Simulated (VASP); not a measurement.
These are r2SCAN meta-GGA, VASP's PBE PAW potentials (set 64) (plane waves; VASP 6.6.1) values and carry that method's errors.

A VASP calculation is set up with these files.

### POSCAR
```
K(111) slab
1
    7.5417928501    -0.0000000000     0.0000000000
   -3.7708964251     6.5313839364     0.0000000000
   -0.0000000000     0.0000000000    24.3869207610
K
6
Direct
  0.3333330000   0.6666670000   0.3421840000
  0.0000000000   0.0000000000   0.4053100000
  0.6666670000   0.3333330000   0.4684370000
  0.3333330000   0.6666670000   0.5315630000
  0.0000000000   0.0000000000   0.5946900000
  0.6666670000   0.3333330000   0.6578160000
```

File KPOINTS:
```
K-points
0
Gamma
5 5 1
0 0 0
```

### INCAR
```
# general
SYSTEM  = K(111) slab
PREC    = Normal
ENCUT   = 400
LREAL   = .FALSE.
LASPH   = .TRUE.

# electronic loop
EDIFF   = 1E-5
NELM    = 100
NELMIN  = 4
ALGO    = Normal
LMIXTAU = .TRUE.

# smearing
ISMEAR  = 1
SIGMA   = 0.1

# functional
METAGGA = R2SCAN

# ions
IBRION  = 2
NSW     = 50
ISIF    = 2
EDIFFG  = -0.03

# output
LWAVE   = .TRUE.
LCHARG  = .FALSE.

# other
LDIPOL  = .TRUE.
IDIPOL  = 3
DIPOL   = 0.5 0.5 0.5
```

POTCAR, in this order: K_sv (PBE.64 set). Program: vasp_std.

What VASP printed:

OUTCAR:
```
 ion  position               nearest neighbor table
   1  0.333  0.667  0.342-
   2  0.000  0.000  0.405-
   3  0.667  0.333  0.468-
   4  0.333  0.667  0.532-
   5  0.000  0.000  0.595-
   6  0.667  0.333  0.658-
  LATTYP: Found a hexagonal cell.
 ALAT       =     7.5417928501
 C/A-ratio  =     3.2335707498
 Subroutine PRICEL returns:
 Original cell was already a primitive cell.
 Subroutine GETGRP returns: Found 12 space group operations
The static configuration has the point symmetry D_3d.
The dynamic configuration has the point symmetry D_3d.
 Subroutine INISYM returns: Found 12 space group operations
 Subroutine IBZKPT returns following result:
 Found      5 irreducible k-points:

 Following reciprocal coordinates:
            Coordinates               Weight
  0.000000  0.000000  0.000000      1.000000
  0.200000  0.000000  0.000000      6.000000
  0.400000  0.000000  0.000000      6.000000
  0.200000  0.200000  0.000000      6.000000
  0.400000  0.200000  0.000000      6.000000
   k-points           NKPTS =      5   k-points in BZ     NKDIM =      5   number of bands    NBANDS=     32
   number of dos      NEDOS =    301   number of ions     NIONS =      6
   total plane-waves  NPLWV = 192000
   dimension x,y,z NGX =    40 NGY =   40 NGZ =  120
   dimension x,y,z NGXF=    80 NGYF=   80 NGZF=  240
   ions per type =               6
   PREC   = normal    normal or accurate (medium, high low for compatibility)
   ISTART =      0    job   : 0-new  1-cont  2-samecut
   ICHARG =      2    charge: 1-file 2-atom 10-const
   ISPIN  =      1    spin polarized calculation?
   LNONCOLLINEAR =      F non collinear calculations
   LSORBIT =      F    spin-orbit coupling
   INIWAV =      1    electr: 0-lowe 1-rand  2-diag
   ENCUT  =  400.0 eV  29.40 Ry    5.42 a.u.  12.30 12.30 39.77*2*pi/ulx,y,z
...
```

File OSZICAR:
```
...
DAV:   4    -0.350842465630E+02   -0.37832E-02   -0.11257E-02   360   0.512E-01    0.467E-02
DAV:   5    -0.350829764001E+02    0.12702E-02   -0.14364E-03   320   0.284E-01    0.319E-02
DAV:   6    -0.350848710572E+02   -0.18947E-02   -0.22098E-03   320   0.271E-01    0.178E-02
DAV:   7    -0.350848720321E+02   -0.97492E-06   -0.26016E-04   360   0.103E-01    0.131E-02
DAV:   8    -0.350848499109E+02    0.22121E-04   -0.27548E-05   256   0.359E-02    0.121E-02
DAV:   9    -0.350852947223E+02   -0.44481E-03   -0.43938E-04   320   0.158E-01    0.776E-03
DAV:  10    -0.350856876826E+02   -0.39296E-03   -0.20204E-04   288   0.756E-02    0.720E-03
DAV:  11    -0.350856884112E+02   -0.72855E-06   -0.93651E-06   264   0.126E-02
   4 F= -.35085688E+02 E0= -.35080832E+02  d E =0.443696E-01
       N       E                     dE             d eps       ncg     rms          rms(c)
DAV:   1    -0.350365329373E+02    0.49155E-01   -0.80041E+00   320   0.144E+01    0.467E-01
DAV:   2    -0.350887318087E+02   -0.52199E-01   -0.36985E-01   320   0.411E+00    0.234E-01
DAV:   3    -0.350855196973E+02    0.32121E-02   -0.78408E-02   320   0.214E+00    0.140E-01
DAV:   4    -0.350925300405E+02   -0.70103E-02   -0.26002E-02   368   0.790E-01    0.880E-02
DAV:   5    -0.350880603429E+02    0.44697E-02   -0.52972E-03   320   0.600E-01    0.618E-02
DAV:   6    -0.350892549979E+02   -0.11947E-02   -0.40950E-03   320   0.409E-01    0.339E-02
DAV:   7    -0.350892561220E+02   -0.11240E-05   -0.12210E-03   320   0.272E-01    0.211E-02
DAV:   8    -0.350892533550E+02    0.27669E-05   -0.23178E-04   432   0.867E-02    0.194E-02
DAV:   9    -0.350889117337E+02    0.34162E-03   -0.32549E-04   320   0.151E-01    0.153E-02
DAV:  10    -0.350898629001E+02   -0.95117E-03   -0.12375E-03   320   0.206E-01    0.766E-03
DAV:  11    -0.350898655390E+02   -0.26389E-05   -0.88005E-05   336   0.618E-02
   5 F= -.35089866E+02 E0= -.35085108E+02  d E =0.401925E-01
       N       E                     dE             d eps       ncg     rms          rms(c)
DAV:   1    -0.349821872438E+02    0.10768E+00   -0.32286E+01   320   0.289E+01    0.918E-01
DAV:   2    -0.350701128768E+02   -0.87926E-01   -0.11443E+00   320   0.728E+00    0.373E-01
DAV:   3    -0.351027064150E+02   -0.32594E-01   -0.22674E-01   384   0.334E+00    0.246E-01
DAV:   4    -0.351143771843E+02   -0.11671E-01   -0.42552E-02   328   0.144E+00    0.147E-01
DAV:   5    -0.351012726278E+02    0.13105E-01   -0.13368E-02   320   0.102E+00    0.106E-01
DAV:   6    -0.351028221005E+02   -0.15495E-02   -0.16926E-02   320   0.817E-01    0.614E-02
DAV:   7    -0.350997657260E+02    0.30564E-02   -0.25056E-03   368   0.370E-01    0.393E-02
DAV:   8    -0.350984230244E+02    0.13427E-02   -0.23855E-03   320   0.373E-01    0.309E-02
DAV:   9    -0.350990685178E+02   -0.64549E-03   -0.64948E-03   320   0.591E-01    0.150E-02
DAV:  10    -0.350974808120E+02    0.15877E-02   -0.16467E-03   328   0.257E-01    0.147E-02
DAV:  11    -0.350978942291E+02   -0.41342E-03   -0.65885E-04   320   0.176E-01    0.110E-02
DAV:  12    -0.350971741015E+02    0.72013E-03   -0.67550E-04   320   0.165E-01    0.796E-03
DAV:  13    -0.350972487865E+02   -0.74685E-04   -0.22069E-04   320   0.928E-02    0.719E-03
DAV:  14    -0.350972154489E+02    0.33338E-04   -0.34215E-04   320   0.128E-01    0.614E-03
DAV:  15    -0.350972641248E+02   -0.48676E-04   -0.15961E-04   368   0.826E-02    0.401E-03
DAV:  16    -0.350973116560E+02   -0.47531E-04   -0.45783E-05   248   0.445E-02    0.301E-03
DAV:  17    -0.350973442564E+02   -0.32600E-04   -0.75244E-05   240   0.566E-02    0.329E-03
DAV:  18    -0.350973697139E+02   -0.25457E-04   -0.35608E-05   240   0.441E-02    0.155E-03
DAV:  19    -0.350973956261E+02   -0.25912E-04   -0.27831E-05   240   0.416E-02    0.114E-03
DAV:  20    -0.350973865438E+02    0.90823E-05   -0.23647E-05   216   0.322E-02
   6 F= -.35097387E+02 E0= -.35092898E+02  d E =0.326715E-01
       N       E                     dE             d eps       ncg     rms          rms(c)
DAV:   1    -0.349311362180E+02    0.16626E+00   -0.13146E+02   320   0.585E+01    0.183E+00
DAV:   2    -0.350118294003E+02   -0.80693E-01   -0.37814E+00   320   0.132E+01    0.662E-01
DAV:   3    -0.351089620118E+02   -0.97133E-01   -0.56816E-01   440   0.462E+00    0.465E-01
DAV:   4    -0.351337032556E+02   -0.24741E-01   -0.96942E-02   320   0.247E+00    0.302E-01
DAV:   5    -0.351188448631E+02    0.14858E-01   -0.22879E-02   352   0.124E+00    0.193E-01
DAV:   6    -0.351282863573E+02   -0.94415E-02   -0.27935E-02   320   0.100E+00    0.122E-01
DAV:   7    -0.351244618040E+02    0.38246E-02   -0.21746E-03   392   0.272E-01    0.115E-01
DAV:   8    -0.351209589526E+02    0.35029E-02   -0.10974E-02   320   0.809E-01    0.726E-02
DAV:   9    -0.351142483161E+02    0.67106E-02   -0.14155E-02   320   0.977E-01    0.311E-02
DAV:  10    -0.351109107661E+02    0.33375E-02   -0.23636E-03   344   0.344E-01    0.303E-02
DAV:  11    -0.351105249518E+02    0.38581E-03   -0.17209E-04   328   0.666E-02    0.292E-02
DAV:  12    -0.351097152111E+02    0.80974E-03   -0.33547E-04   320   0.108E-01    0.289E-02
DAV:  13    -0.351080584192E+02    0.16568E-02   -0.34260E-04   320   0.136E-01    0.260E-02
DAV:  14    -0.351059677246E+02    0.20907E-02   -0.50470E-03   320   0.556E-01    0.252E-02
DAV:  15    -0.351048629837E+02    0.11047E-02   -0.10928E-03   320   0.210E-01    0.174E-02
DAV:  16    -0.351050050995E+02   -0.14212E-03   -0.18890E-04   376   0.866E-02    0.133E-02
DAV:  17    -0.351048261080E+02    0.17899E-03   -0.65681E-04   320   0.154E-01    0.873E-03
DAV:  18    -0.351051636865E+02   -0.33758E-03   -0.76790E-04   320   0.179E-01    0.703E-03
DAV:  19    -0.351049782762E+02    0.18541E-03   -0.41409E-04   320   0.134E-01    0.113E-02
DAV:  20    -0.351049323313E+02    0.45945E-04   -0.62904E-05   200   0.520E-02    0.102E-02
DAV:  21    -0.351049179633E+02    0.14368E-04   -0.33998E-04   320   0.123E-01    0.478E-03
DAV:  22    -0.351048903884E+02    0.27575E-04   -0.58397E-05   200   0.531E-02    0.497E-03
DAV:  23    -0.351048581878E+02    0.32201E-04   -0.47778E-05   200   0.380E-02    0.302E-03
DAV:  24    -0.351048275544E+02    0.30633E-04   -0.82878E-05   288   0.579E-02    0.336E-03
DAV:  25    -0.351048988368E+02   -0.71282E-04   -0.33356E-05   200   0.343E-02    0.219E-03
DAV:  26    -0.351048990743E+02   -0.23751E-06   -0.12399E-05   216   0.243E-02
   7 F= -.35104899E+02 E0= -.35100646E+02  d E =0.251589E-01
       N       E                     dE             d eps       ncg     rms          rms(c)
DAV:   1    -0.350298218600E+02    0.75077E-01   -0.12877E+01   320   0.182E+01    0.590E-01
DAV:   2    -0.350960746441E+02   -0.66253E-01   -0.54567E-01   320   0.494E+00    0.244E-01
DAV:   3    -0.351009126005E+02   -0.48380E-02   -0.12596E-01   320   0.263E+00    0.154E-01
DAV:   4    -0.351068314290E+02   -0.59188E-02   -0.22896E-02   320   0.915E-01    0.938E-02
DAV:   5    -0.351031421573E+02    0.36893E-02   -0.64095E-03   320   0.665E-01    0.690E-02
DAV:   6    -0.351053037344E+02   -0.21616E-02   -0.59245E-03   320   0.471E-01    0.382E-02
DAV:   7    -0.351048605010E+02    0.44323E-03   -0.17715E-03   320   0.331E-01    0.190E-02
DAV:   8    -0.351049147846E+02   -0.54284E-04   -0.71515E-04   360   0.167E-01    0.166E-02
DAV:   9    -0.351045874753E+02    0.32731E-03   -0.68220E-04   320   0.240E-01    0.116E-02
DAV:  10    -0.351049980615E+02   -0.41059E-03   -0.86602E-04   320   0.175E-01    0.546E-03
DAV:  11    -0.351049799475E+02    0.18114E-04   -0.25226E-04   344   0.127E-01    0.416E-03
DAV:  12    -0.351049568486E+02    0.23099E-04   -0.13106E-04   320   0.773E-02    0.381E-03
DAV:  13    -0.351050889127E+02   -0.13206E-03   -0.17498E-04   320   0.110E-01    0.216E-03
DAV:  14    -0.351051403719E+02   -0.51459E-04   -0.53561E-05   256   0.443E-02    0.190E-03
DAV:  15    -0.351051527725E+02   -0.12401E-04   -0.18799E-05   216   0.326E-02    0.190E-03
DAV:  16    -0.351051587592E+02   -0.59868E-05   -0.16371E-05   200   0.289E-02
   8 F= -.35105159E+02 E0= -.35100860E+02  d E =0.248992E-01
```

OUTCAR:
```
------------------------ aborting loop because EDIFF is reached ----------------------------------------
  FORCE on cell =-STRESS in cart. coord.  units (eV):
  Direction    XX          YY          ZZ          XY          YZ          ZX
  --------------------------------------------------------------------------------------
  Total        0.0219459      0.0219459     -0.2854908     -0.0000000      0.0000000     -0.0000000
  in kB        0.0292703      0.0292703     -0.3807728     -0.0000000      0.0000000     -0.0000000
  external PRESSURE =      -0.1074107 kB  Pullay stress =       0.0000000 kB
  volume of cell :     1201.26
      direct lattice vectors                 reciprocal lattice vectors
     7.541792850  0.000000000  0.000000000     0.132594467  0.076553454  0.000000000
    -3.770896425  6.531383936  0.000000000     0.000000000  0.153106908  0.000000000
     0.000000000  0.000000000 24.386920761     0.000000000  0.000000000  0.041005587
 POSITION                                       TOTAL-FORCE (eV/Angst)
 -----------------------------------------------------------------------------------
     -0.00000      4.35426      8.54347        -0.000000     -0.000000      0.029470
      3.77090      6.53138      9.98854         0.000000      0.000000      0.000476
      3.77090      2.17713     11.16906        -0.000000      0.000000      0.026491
     -0.00000      4.35426     13.21786        -0.000000     -0.000000     -0.026491
      7.54179      0.00000     14.39838         0.000000     -0.000000     -0.000476
      3.77090      2.17713     15.84346         0.000000      0.000000     -0.029470
 -----------------------------------------------------------------------------------
    total drift:                                0.000000      0.000000      0.000000
  FREE ENERGIE OF THE ION-ELECTRON SYSTEM (eV)
  ---------------------------------------------------
  free  energy   TOTEN  =       -35.1051587592 eV

  energy  without entropy=      -35.0922630464  energy(sigma->0) =      -35.10086019

 reached required accuracy - stopping structural energy minimisation
```
(Selected blocks of OUTCAR.)

CONTCAR:
```
K(111) slab
   1.00000000000000
     7.5417928501000002    0.0000000000000000    0.0000000000000000
    -3.7708964251000001    6.5313839364000001    0.0000000000000000
     0.0000000000000000    0.0000000000000000   24.3869207609999989
  K
     6
Direct
     0.3333330000000032    0.6666669999999968    0.3503298025624496
     1.0000000000000000    1.0000000000000000    0.4095861221757245
     0.6666669999999968    0.3333330000000032    0.4579937913697366
     0.3333330000000032    0.6666669999999968    0.5420062086302636
     1.0000000000000000    0.0000000000000000    0.5904138778242756
     0.6666669999999968    0.3333330000000032    0.6496701974375503
```

The cell is a thin slab with vacuum, built from K (bcc): (111) face. The first ionic step ran out of electronic steps (NELM = 100) before self-consistency, and its energy came out too low. OSZICAR counts d E from that step, so the positive d E doesn't mean that relaxation raised the energy. The relaxation stopped just under EDIFFG, with the largest force still 0.029 eV/Å. In a metal as soft as K that leaves the layer spacings in CONTCAR unconverged, so the widened gap in the middle of the slab shouldn't be read as a property of the surface. A tighter EDIFFG and a thicker slab are needed for that.
